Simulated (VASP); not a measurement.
# EuN (Fm-3m) in VASP: single point with LDA+U

Aim: the single point of EuN with LDA+U.

Everything below comes from runs of VASP 6.6.1. Logs are shortened: lines on timing, memory, paths and dates and some standing lists are left out, and cuts for length are marked.

### Step 1. The cell of the first run

The structure is cubic, space group Fm-3m (No. 225). The conventional cell has a = 5.014 Å, b = 5.014 Å, c = 5.014 Å, α = 90.00°, β = 90.00°, γ = 90.00°. Eu (site symmetry m-3m) has 6 N at 2.51 Å within 3.3 Å. Within 3.3 Å of N (site symmetry m-3m) lie 6 Eu at 2.51 Å.

### Step 2. Single point, LDA+U

The input, INCAR:

```
SYSTEM = EuN
ALGO = Normal
EDIFF = 1E-6
ENCUT = 600
GGA = CA
GGA_COMPAT = .False.
ISIF = 2
ISMEAR = 0
LASPH = .True.
LCHARG = .True.
LDAU = .True.
LDAUJ = 0.7 0
LDAUL = 3 -1
LDAUPRINT = 1
LDAUTYPE = 1
LDAUU = 8 0
LELF = .True.
LMAXMIX = 6
LREAL = .False.
LVHAR = .True.
LWAVE = .False.
NBANDS = 18
NELM = 200
PREC = Accurate
SIGMA = 0.05
```

The input, KPOINTS:

```
k-points
0
Gamma
  7 7 7
  0 0 0
```

The input, POSCAR:

```
EuN
1.0
    0.0000000000      2.5069990500      2.5069990500
    2.5069990500      0.0000000000      2.5069990500
    2.5069990500      2.5069990500      0.0000000000
Eu N
1 1
Direct
    0.5000000000      0.5000000000      0.5000000000
    0.0000000000      0.0000000000      0.0000000000
```

Potentials or basis: VASP PAW PBE potentials, release 64 (Eu, N).

Started as:

```console
> cat potpaw_PBE.64/Eu/POTCAR potpaw_PBE.64/N/POTCAR > POTCAR
> mpirun -np 1 vasp_std > vasp.out
```

OUTCAR:

```text
SYSTEM = EuN
   EDIFF = 1E-6
   ENCUT = 600
   GGA = CA
   ISIF = 2
   ISMEAR = 0
   LASPH = .True.
   LREAL = .False.
   NELM = 200
   PREC = Accurate

 ion  position               nearest neighbor table
   1  0.500  0.500  0.500-   2 2.51   2 2.51   2 2.51   2 2.51   2 2.51   2 2.51
   2  0.000  0.000  0.000-   1 2.51   1 2.51   1 2.51   1 2.51   1 2.51   1 2.51

  LATTYP: Found a face centered cubic cell.
 ALAT       =     5.0139981000

  Lattice vectors:

 A1 = (   0.0000000000,   2.5069990500,   2.5069990500)
 A2 = (   2.5069990500,   0.0000000000,   2.5069990500)
 A3 = (   2.5069990500,   2.5069990500,   0.0000000000)

Analysis of symmetry for initial positions (statically):
=====================================================================
 Subroutine PRICEL returns:
 Original cell was already a primitive cell.

 Routine SETGRP: Setting up the symmetry group for a
 face centered cubic supercell.

 Subroutine GETGRP returns: Found 48 space group operations
 (whereof 48 operations were pure point group operations)
 out of a pool of 48 trial point group operations.

The static configuration has the point symmetry O_h .

Analysis of symmetry for dynamics (positions and initial velocities):
=====================================================================
 Subroutine PRICEL returns:
 Original cell was already a primitive cell.

 Routine SETGRP: Setting up the symmetry group for a
 face centered cubic supercell.

 Subroutine GETGRP returns: Found 48 space group operations
 (whereof 48 operations were pure point group operations)
 out of a pool of 48 trial point group operations.

The dynamic configuration has the point symmetry O_h .

 Subroutine INISYM returns: Found 48 space group operations
 (whereof 48 operations are pure point group operations),
 and found     1 'primitive' translations

----------------------------------------------------------------------------------------

                                     Primitive cell

  volume of cell :      31.5132

  direct lattice vectors                    reciprocal lattice vectors
     0.000000000  2.506999050  2.506999050    -0.199441639  0.199441639  0.199441639
     2.506999050  0.000000000  2.506999050     0.199441639 -0.199441639  0.199441639
     2.506999050  2.506999050  0.000000000     0.199441639  0.199441639 -0.199441639

  length of vectors
     3.545432057  3.545432057  3.545432057     0.345443052  0.345443052  0.345443052

  position of ions in fractional coordinates (direct lattice)
     0.500000000  0.500000000  0.500000000
     0.000000000  0.000000000  0.000000000

  ion indices of the primitive-cell ions
   primitive index   ion index
                 1           1
                 2           2

----------------------------------------------------------------------------------------

 KPOINTS: k-points

Automatic generation of k-mesh.
 Grid dimensions read from file:
 generate k-points for:    7    7    7

 Generating k-lattice:

  Cartesian coordinates                     Fractional coordinates (reciprocal lattice)
    -0.028491663  0.028491663  0.028491663     0.142857143  0.000000000  0.000000000
[... 76 lines left out ...]
  Fermi-wavevector in a.u.,A,eV,Ry     =   1.452284  2.744419 28.696440  2.109129
  Thomas-Fermi vector in A             =   2.569684
   LORBIT       =      0    0 simple, 1 ext, 2 COOP (PROOUT), +10 PAW based schemes
 LDA+U is selected, type is set to LDAUTYPE =  1
   angular momentum for each species LDAUL =     3   -1
   U (eV)           for each species LDAUU =   8.0  0.0
   J (eV)           for each species LDAUJ =   0.7  0.0
   GGA     = CA    functional components
   LHFCALC =     F    Hartree Fock is set to
   AEXX    =    0.0000 exact exchange contribution
   IVDW    =     0    specifies the selected vdW correction
   LEPSILON=     F    determine dielectric tensor
   LRPA    =     F    only Hartree local field effects (RPA)
 non-spin polarized calculation
 Gauss-broadening in eV      SIGMA  =   0.05
  energy-cutoff  :      600.00
  volume of cell :       31.51
 maximum number of plane-waves:      1067
   NGX = 15   NGY = 15   NGZ = 15

atom =   1  type =  1  l = 3

 onsite density matrix

spin component  1

  0.6207 -0.0000  0.4751  0.0000 -0.0000 -0.0000  0.0000
 -0.0000  0.0321 -0.0000 -0.0000 -0.0000 -0.0000 -0.0000
  0.4751 -0.0000  0.3754  0.0000  0.0000  0.0000  0.0000
  0.0000 -0.0000  0.0000  0.9887 -0.0000  0.0000  0.0000
 -0.0000 -0.0000  0.0000 -0.0000  0.3754 -0.0000 -0.4751
 -0.0000 -0.0000  0.0000  0.0000 -0.0000  0.0074 -0.0000
  0.0000 -0.0000  0.0000  0.0000 -0.4751 -0.0000  0.6207

spin component  2

  0.6207 -0.0000  0.4751  0.0000 -0.0000 -0.0000  0.0000
 -0.0000  0.0321 -0.0000 -0.0000 -0.0000 -0.0000 -0.0000
  0.4751 -0.0000  0.3754  0.0000  0.0000  0.0000  0.0000
  0.0000 -0.0000  0.0000  0.9887 -0.0000  0.0000  0.0000
 -0.0000 -0.0000  0.0000 -0.0000  0.3754 -0.0000 -0.4751
 -0.0000 -0.0000  0.0000  0.0000 -0.0000  0.0074 -0.0000
  0.0000 -0.0000  0.0000  0.0000 -0.4751 -0.0000  0.6207

 occupancies and eigenvectors

  o =  0.0074  v =  0.0000  0.0000 -0.0000 -0.0000 -0.0001  1.0000 -0.0001  0.0000  0.0000  0.0000  0.0000  0.0000  0.0000  0.0000      0.0000  0.0000  0.0000  0.0000  0.0000  0.0000  0.0000  0.0000  0.0000  0.0000  0.0000  0.0000  0.0000  0.0000
  o =  0.0074  v =  0.0000  0.0000  0.0000  0.0000  0.0000  0.0000  0.0000  0.0000  0.0000 -0.0000 -0.0000 -0.0001  1.0000 -0.0001      0.0000  0.0000  0.0000  0.0000  0.0000  0.0000  0.0000  0.0000  0.0000  0.0000  0.0000  0.0000  0.0000  0.0000
  o =  0.0074  v =  0.0000  0.0000 -0.0000  0.0000 -0.7906 -0.0002 -0.6124  0.0000  0.0000  0.0000  0.0000  0.0000  0.0000  0.0000      0.0000  0.0000  0.0000  0.0000  0.0000  0.0000  0.0000  0.0000  0.0000  0.0000  0.0000  0.0000  0.0000  0.0000
  o =  0.0074  v =  0.0000  0.0000  0.0000  0.0000  0.0000  0.0000  0.0000  0.0000  0.0000 -0.0000  0.0000 -0.7906 -0.0002 -0.6124      0.0000  0.0000  0.0000  0.0000  0.0000  0.0000  0.0000  0.0000  0.0000  0.0000  0.0000  0.0000  0.0000  0.0000
  o =  0.0074  v =  0.6124 -0.0000 -0.7906 -0.0000  0.0000 -0.0000  0.0000  0.0000  0.0000  0.0000  0.0000  0.0000  0.0000  0.0000      0.0000  0.0000  0.0000  0.0000  0.0000  0.0000  0.0000  0.0000  0.0000  0.0000  0.0000  0.0000  0.0000  0.0000
  o =  0.0074  v =  0.0000  0.0000  0.0000  0.0000  0.0000  0.0000  0.0000  0.6124 -0.0000 -0.7906 -0.0000  0.0000 -0.0000  0.0000      0.0000  0.0000  0.0000  0.0000  0.0000  0.0000  0.0000  0.0000  0.0000  0.0000  0.0000  0.0000  0.0000  0.0000
  o =  0.0321  v =  0.0000  0.0000  0.0000  0.0000  0.0000  0.0000  0.0000  0.0000  1.0000 -0.0000  0.0000  0.0000 -0.0000  0.0000      0.0000  0.0000  0.0000  0.0000  0.0000  0.0000  0.0000  0.0000  0.0000  0.0000  0.0000  0.0000  0.0000  0.0000
  o =  0.0321  v =  0.0000  1.0000 -0.0000  0.0000  0.0000 -0.0000  0.0000  0.0000  0.0000  0.0000  0.0000  0.0000  0.0000  0.0000      0.0000  0.0000  0.0000  0.0000  0.0000  0.0000  0.0000  0.0000  0.0000  0.0000  0.0000  0.0000  0.0000  0.0000
  o =  0.9887  v =  0.0000  0.0000  0.0000  0.0000  0.0000  0.0000  0.0000  0.0000  0.0000 -0.0000 -1.0000 -0.0001 -0.0000  0.0002      0.0000  0.0000  0.0000  0.0000  0.0000  0.0000  0.0000  0.0000  0.0000  0.0000  0.0000  0.0000  0.0000  0.0000
  o =  0.9887  v =  0.0000  0.0000 -0.0000 -1.0000 -0.0001 -0.0000  0.0002  0.0000  0.0000  0.0000  0.0000  0.0000  0.0000  0.0000      0.0000  0.0000  0.0000  0.0000  0.0000  0.0000  0.0000  0.0000  0.0000  0.0000  0.0000  0.0000  0.0000  0.0000
  o =  0.9887  v =  0.0000  0.0000  0.0000  0.0000  0.0000  0.0000  0.0000 -0.0000 -0.0000  0.0000  0.0002 -0.6124  0.0000  0.7906      0.0000  0.0000  0.0000  0.0000  0.0000  0.0000  0.0000  0.0000  0.0000  0.0000  0.0000  0.0000  0.0000  0.0000
  o =  0.9887  v = -0.0000 -0.0000  0.0000  0.0002 -0.6124  0.0000  0.7906  0.0000  0.0000  0.0000  0.0000  0.0000  0.0000  0.0000      0.0000  0.0000  0.0000  0.0000  0.0000  0.0000  0.0000  0.0000  0.0000  0.0000  0.0000  0.0000  0.0000  0.0000
  o =  0.9887  v =  0.7906 -0.0000  0.6124  0.0000 -0.0000  0.0000  0.0000  0.0000  0.0000  0.0000  0.0000  0.0000  0.0000  0.0000      0.0000  0.0000  0.0000  0.0000  0.0000  0.0000  0.0000  0.0000  0.0000  0.0000  0.0000  0.0000  0.0000  0.0000
  o =  0.9887  v =  0.0000  0.0000  0.0000  0.0000  0.0000  0.0000  0.0000  0.7906 -0.0000  0.6124  0.0000 -0.0000  0.0000  0.0000      0.0000  0.0000  0.0000  0.0000  0.0000  0.0000  0.0000  0.0000  0.0000  0.0000  0.0000  0.0000  0.0000  0.0000

 number of electron      22.0000007 magnetization

 Free energy of the ion-electron system (eV)
  ---------------------------------------------------
  ext. energy  EPLUGINS =         0.00000000
  ---------------------------------------------------
  free energy    TOTEN  =       -12.03185991 eV

  energy without entropy =      -12.03012405  energy(sigma->0) =      -12.03099198

 E-fermi :   3.4921     XC(G=0): -11.9593

 val. band max:        3.4720526282   @ k =   0.2857   0.2857   0.0000
 cond. band min:       3.5030505762   @ k =   0.1429   0.1429   0.0000
 fundamental gap:      0.0309979480
 Fermi energy:         3.4921023253

 k-point     1 :       0.0000    0.0000    0.0000
  band No.  band energies     occupation
      1     -36.9330      2.00000
      2     -15.2240      2.00000
      3     -15.2240      2.00000
      4     -15.2240      2.00000
      5      -9.0268      2.00000
      6      -0.1352      2.00000
[... 397 lines left out ...]
      5      -8.1281      2.00000
      6       0.2357      2.00000
[... 10 lines left out ...]
     17       8.1843      0.00000
     18      11.1670      0.00000

------------------------ aborting loop because EDIFF is reached ----------------------------------------

  FORCE on cell =-STRESS in cart. coord.  units (eV):
  Direction    XX          YY          ZZ          XY          YZ          ZX
  --------------------------------------------------------------------------------------
  -------------------------------------------------------------------------------------
  Total       -1.4701388     -1.4701388     -1.4701388     -0.0000000      0.0000000      0.0000000
  in kB      -74.7440120    -74.7440120    -74.7440120     -0.0000000      0.0000000      0.0000000
  external PRESSURE =     -74.7440120 kB  Pullay stress =       0.0000000 kB

 VOLUME and BASIS-vectors are now :
 -----------------------------------------------------------------------------
  energy-cutoff  :      600.00
  volume of cell :       31.51
      direct lattice vectors                 reciprocal lattice vectors
     0.000000000  2.506999050  2.506999050    -0.199441639  0.199441639  0.199441639
     2.506999050  0.000000000  2.506999050     0.199441639 -0.199441639  0.199441639
     2.506999050  2.506999050  0.000000000     0.199441639  0.199441639 -0.199441639

 POSITION                                       TOTAL-FORCE (eV/Angst)
 -----------------------------------------------------------------------------------
      2.50700      2.50700      2.50700        -0.000000      0.000000     -0.000000
      0.00000      0.00000      0.00000         0.000000     -0.000000      0.000000
 -----------------------------------------------------------------------------------
    total drift:                                0.000000      0.000000      0.000000

  FREE ENERGIE OF THE ION-ELECTRON SYSTEM (eV)
  ---------------------------------------------------
  free  energy   TOTEN  =       -12.0318599121 eV

  energy  without entropy=      -12.0301240525  energy(sigma->0) =      -12.03099198
```

Run time: 66 s. Hardware: 1 thread of Intel Xeon 8481C, shared host; peak memory 0.16 GiB.

Results:

- Free energy: -12.0319 eV
- Pressure: -7.5 GPa
- Band gap on the k mesh: zero (bands 11 and 12 overlap by 0.51 eV)

Eigenvalues of the final occupation matrices:
```
    site  spin  trace                         eigenvalues
site 1 f     1   3.02  0.01 0.01 0.01 0.03 0.99 0.99 0.99
site 1 f     2   3.02  0.01 0.01 0.01 0.03 0.99 0.99 0.99
```

Caveat: the cell stands under tension; the PAW data sets were made with another functional, which shifts forces and pressure a little; spin-orbit coupling is left out, which moves the levels of the heavy elements; the run has no spin polarisation; U without spin polarisation on a metal has little footing.

The gap in the log of VASP goes by the Fermi energy; the results here count the filled bands.